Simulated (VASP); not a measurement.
Data:

```
TaC
1.0
    0.00000     2.23624     2.23624
    2.23624     0.00000     2.23624
    2.23624     2.23624     0.00000
Ta C
1 1
Direct
  0.00000   0.00000   0.00000
  0.50000   0.50000   0.50000
```

Level of theory: TPSS meta-GGA, VASP's PBE PAW potentials (set 64) (plane waves; VASP). Numerical set-up: 520 eV cut-off, 16×16×16 Γ-centred mesh, tetrahedra with Blöchl corrections, potentials Ta_pv C.

Question: Give the energies of bands 5 to 10 at the high-symmetry points, in eV from the Fermi level.

Answer: 
```csv
band,Γ,X,U,L,W
5,-1.36,-4.71,-5.94,-8.74,-5.27
6,-1.36,-4.58,-4.98,-5.46,-5.06
7,-1.36,-1.80,-3.83,-5.46,-5.06
8,-0.48,-1.80,-0.64,2.66,1.58
9,-0.48,2.66,3.07,2.66,1.58
10,-0.48,3.99,3.92,3.64,4.00
```

It has no gap at this level: it comes out as a metal or semimetal.

The compound is TaC in the rock salt structure. It was relaxed first. The electron count is odd and the run is not spin-polarised, which forces a metal.
